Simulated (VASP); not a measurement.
```
Na
1.0
    3.60749     0.00000     0.00000
    0.00000     5.89101     0.00000
    0.00000     0.00000    24.87102
Na
6
Direct
  0.66667   0.75000   0.32906
  0.00000   0.25000   0.39744
  0.33333   0.75000   0.46581
  0.66667   0.25000   0.53419
  0.00000   0.75000   0.60256
  0.33333   0.25000   0.67094
```

These are PBEsol GGA, VASP's PBE PAW potentials (set 64) (plane waves; VASP 6.6.1) values and carry that method's errors. Run with PREC = Normal, EDIFF = 1E-5, 400 eV cut-off, 8×5×1 Γ-centred mesh, first-order Methfessel-Paxton smearing of 0.10 eV, potentials Na_pv.

### Question
The ions are relaxed. What does this cell relax into?

### Answer

```
Na
1.0
    3.60749     0.00000     0.00000
    0.00000     5.89101     0.00000
    0.00000     0.00000    24.87102
Na
6
Direct
  0.61971   0.75000   0.33858
  0.05806   0.25000   0.39553
  0.31371   0.75000   0.47007
  0.68629   0.25000   0.52993
  0.94194   0.75000   0.60447
  0.38029   0.25000   0.66142
```

### Question
How much energy does the relaxation gain?

### Answer
The energy (σ→0) changes by -5.7 meV/atom, in 11 ionic steps. The run stopped once forces were below 0.03 eV/Å, against 0.09 eV/Å at the start, with the energy still falling. In so soft a metal the positions and the gain are therefore approximate.

The cell is a thin slab with vacuum, built from Na (bcc): (211) face.
